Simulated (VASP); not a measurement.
Method: modified Becke-Johnson potential (mBJ), VASP's PBE PAW potentials (set 64) (plane waves; VASP).

Input for VASP

KPOINTS:
```
Automatic mesh
0
Gamma
4 6 6
0 0 0
```

### KPOINTS_OPT
```
k-points along high-symmetry lines
15
Line-mode
Reciprocal
  0.000000   0.000000   0.000000 ! GAMMA
  0.500000   0.500000   0.000000 ! S

  0.000000   0.000000   0.000000 ! GAMMA
  0.000000   0.000000   0.500000 ! Z

  0.000000   0.000000   0.000000 ! GAMMA
  0.500000   0.000000   0.000000 ! X

  0.000000   0.000000   0.000000 ! GAMMA
  0.000000   0.500000   0.000000 ! Y

  0.000000   0.000000   0.000000 ! GAMMA
  0.500000   0.000000   0.500000 ! U

  0.000000   0.000000   0.000000 ! GAMMA
  0.000000   0.500000   0.500000 ! T

  0.500000   0.500000   0.000000 ! S
  0.500000   0.500000   0.500000 ! R

  0.000000   0.000000   0.500000 ! Z
  0.500000   0.500000   0.500000 ! R
```

### POSCAR
```
Si
5.5737370
  1.0000000064   0.0000000000   0.0000000000
  0.0000000000   0.7121580857   0.0000000000
  0.0000000000   0.0000000000   0.6815005601
Si
4
Cart
  0.9974058537   0.0000000000   0.0000000000
  0.2525941543   0.0000000000   0.3407502800
  0.4974058505   0.3560790429   0.3407502800
  0.7525941575   0.3560790429   0.0000000000
```

**INCAR**
```
LMIXTAU = T
LCHARG = F
ALGO = Normal
ISMEAR = 0   # Gaussian
LREAL = F   # projection in real space or not
LASPH = T
EDIFF = 1E-6   # SCF stop (eV)
SYSTEM = Si
METAGGA = MBJ
SIGMA = 0.05
LORBIT = 11   # lm-projected
ENCUT = 400   # plane-wave cut-off (eV)
NELM = 200   # most electronic steps
ISIF = 0
PREC = Accurate
LWAVE = F
```

POTCAR, in this order: Si (PBE.64 set). Program: vasp_std. Read from the step before: WAVECAR.

The run wrote:

**OSZICAR**
```
       N       E                     dE             d eps       ncg     rms          rms(c)
DAV:   1     0.959314340530E+02    0.95931E+02   -0.41443E+00  1152   0.208E+01    0.372E+00
DAV:   2     0.961380556051E+02    0.20662E+00   -0.52855E-01  1152   0.618E+00    0.221E+00
DAV:   3     0.966210609060E+02    0.48301E+00   -0.35927E-02  1372   0.155E+00    0.957E-01
DAV:   4     0.970569226958E+02    0.43586E+00   -0.76381E-02  1156   0.216E+00    0.292E-01
DAV:   5     0.970796931199E+02    0.22770E-01   -0.57532E-02  1156   0.194E+00    0.191E-01
DAV:   6     0.971127989539E+02    0.33106E-01   -0.17264E-02  1152   0.104E+00    0.142E-01
DAV:   7     0.971906182677E+02    0.77819E-01   -0.21766E-03  1252   0.449E-01    0.286E-02
DAV:   8     0.971862507597E+02   -0.43675E-02   -0.26080E-03  1176   0.417E-01    0.534E-02
DAV:   9     0.972230851421E+02    0.36834E-01   -0.64823E-04  1196   0.202E-01    0.422E-02
DAV:  10     0.972036350739E+02   -0.19450E-01   -0.69238E-04  1168   0.177E-01    0.332E-02
DAV:  11     0.972176902910E+02    0.14055E-01   -0.13375E-04  1200   0.806E-02    0.737E-03
DAV:  12     0.972107136567E+02   -0.69766E-02   -0.42300E-05  1212   0.476E-02    0.144E-02
DAV:  13     0.972159457928E+02    0.52321E-02   -0.12692E-05  1264   0.248E-02    0.910E-04
DAV:  14     0.972155069420E+02   -0.43885E-03   -0.61766E-06  1212   0.171E-02    0.333E-03
DAV:  15     0.972162622922E+02    0.75535E-03   -0.23883E-07   660   0.442E-03    0.162E-03
DAV:  16     0.972167622332E+02    0.49994E-03   -0.63548E-08   612   0.213E-03    0.505E-04
DAV:  17     0.972168694874E+02    0.10725E-03   -0.36450E-08   604   0.161E-03    0.448E-04
DAV:  18     0.972171335338E+02    0.26405E-03   -0.79642E-09   612   0.733E-04    0.531E-05
DAV:  19     0.972171134170E+02   -0.20117E-04   -0.82219E-09   608   0.788E-04    0.179E-04
DAV:  20     0.972171362011E+02    0.22784E-04   -0.86023E-10   612   0.221E-04    0.129E-04
DAV:  21     0.972171281000E+02   -0.81011E-05   -0.25104E-10   604   0.137E-04    0.136E-04
DAV:  22     0.972171881987E+02    0.60099E-04   -0.40865E-10   612   0.154E-04    0.175E-05
DAV:  23     0.972171880352E+02   -0.16352E-06   -0.27945E-10   612   0.148E-04
   1 F= 0.97217188E+02 E0= 0.97217188E+02  d E =-.104721E-12
       N       E                     dE             ncg
       N       E                     dE             ncg
       N       E                     dE             ncg
```

File OUTCAR:
```
------------------------ aborting loop because EDIFF is reached ----------------------------------------
  volume of cell :       84.04
      direct lattice vectors                 reciprocal lattice vectors
     5.573737036  0.000000000  0.000000000     0.179412842  0.000000000  0.000000000
     0.000000000  3.969381872  0.000000000     0.000000000  0.251928394  0.000000000
     0.000000000  0.000000000  3.798504887     0.000000000  0.000000000  0.263261475
 POSITION                                       TOTAL-FORCE (eV/Angst)
 -----------------------------------------------------------------------------------
      5.55928      0.00000      0.00000         0.499110     -0.000000     -0.000000
      1.40789      0.00000      1.89925        -0.499110      0.000000      0.000000
      2.77241      1.98469      1.89925         0.499110     -0.000000     -0.000000
      4.19476      1.98469      0.00000        -0.499110      0.000000      0.000000
 -----------------------------------------------------------------------------------
    total drift:                               -0.000000     -0.000000      0.000000
  FREE ENERGIE OF THE ION-ELECTRON SYSTEM (eV)
  ---------------------------------------------------
  free  energy   TOTEN  =        97.2171880352 eV

  energy  without entropy=       97.2171880352  energy(sigma->0) =       97.21718804

     CMBJ =    1.0000

     CMBJA=   -0.0120

     CMBJB=    1.0230

     CMBJE=    0.5000

    CMBJ =    1.1304

 total charge

# of ion       s       p       d       tot
------------------------------------------
    1        0.666   0.890   0.000   1.556
    2        0.666   0.890   0.000   1.556
    3        0.666   0.890   0.000   1.556
    4        0.666   0.890   0.000   1.556
--------------------------------------------------
tot          2.664   3.560   0.000   6.225
```
(Selected blocks of OUTCAR.)

### OUTCAR
```
 val. band max:        5.1158769684   @ k =   0.0000   0.0000   0.0000

 cond. band min:       6.1431019339   @ k =   0.0000   0.0000   0.0000


 Fermi energy:         5.3469049070

 k-point     1 :       0.0000    0.0000    0.0000
  band No.  band energies     occupation
      1      -6.5712      2.00000
      2      -2.7720      2.00000
      3      -2.5828      2.00000
      4       2.0857      2.00000
      5       2.6299      2.00000
      6       4.7230      2.00000
      7       4.7850      2.00000
      8       5.1159      2.00000
      9       6.1431      0.00000
     10       6.7687      0.00000
     11       7.7943      0.00000
     12       7.8015      0.00000

 k-point     2 :       0.2500    0.0000    0.0000
  band No.  band energies     occupation
      1      -6.3155      2.00000
      2      -4.3267      2.00000
      3      -0.7114      2.00000
      4       2.3215      2.00000
      5       2.8576      2.00000
      6       3.5307      2.00000
      7       4.0188      2.00000
      8       4.4735      2.00000
      9       6.2478      0.00000
     10       7.3471      0.00000
     11       7.5422      0.00000
     12       8.8667      0.00000

 k-point     3 :       0.5000    0.0000    0.0000
  band No.  band energies     occupation
      1      -5.5574      2.00000
      2      -5.5574      2.00000
      3       1.4250      2.00000
      4       1.4250      2.00000
      5       3.0058      2.00000
      6       3.0058      2.00000
      7       3.5153      2.00000
      8       3.5153      2.00000
      9       6.7561      0.00000
     10       6.7561      0.00000
     11       8.7726      0.00000
     12       8.7726      0.00000

 k-point     4 :       0.0000    0.1667    0.0000
  band No.  band energies     occupation
      1      -6.3509      2.00000
      2      -2.9392      2.00000
      3      -2.3357      2.00000
      4       1.3394      2.00000
      5       2.8001      2.00000
      6       3.2765      2.00000
...
```

mBJ is a potential without an energy functional, so only the levels count.

The compound is Si in the diamond structure. This cell is that of a (110) film, stretched by about 3 % along a and b, somewhat more along b. It holds two primitive cells, so its zone is folded: levels from the primitive zone's edge also appear at Γ, and band edges that both lie at Γ here don't show that the gap is direct.
